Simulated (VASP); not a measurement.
The cell holds one PbF2 (fluorite) (111) slab, with vacuum along c, ions free to move until forces fall under 0.03 eV/Å, no reconstruction beyond this cell, dipole correction on. Ionisation potential and electron affinity count from the cell's own band edges, surface states included.

```xyz
9
Lattice="4.2392 0.0000 0.0000 -2.1196 3.6713 0.0000 0.0000 0.0000 25.5233" Properties=species:S:1:pos:R:3 pbc="T T T"
F      2.1196     1.2238     8.6235
F      0.0000     2.4475    11.8505
F      4.2392     0.0000    10.2367
F      4.2392     0.0000    15.2866
F      2.1196     1.2238    13.6727
F      0.0000     2.4475    16.8998
Pb     0.0000     2.4475     9.3316
Pb     4.2392     0.0000    12.7616
Pb     2.1196     1.2238    16.1917
```

Method: PBE GGA, VASP's PBE PAW potentials (set 64) (plane waves; VASP). Numerical set-up: 450 eV cut-off, 6×6×1 Γ-centred mesh, Gaussian smearing of 0.050 eV, potentials F Pb_d.

Slab and bulk use different k-meshes, so the surface energy is good to a few per cent at best.

### Question
Predict its surface energy, ionisation potential, electron affinity.

### Answer

- surface energy: 0.20 J/m²
- ionisation potential: 6.70 eV
- electron affinity: 2.43 eV

The cell is a thin slab with vacuum, built from PbF2 (fluorite, the β form): (111) face.
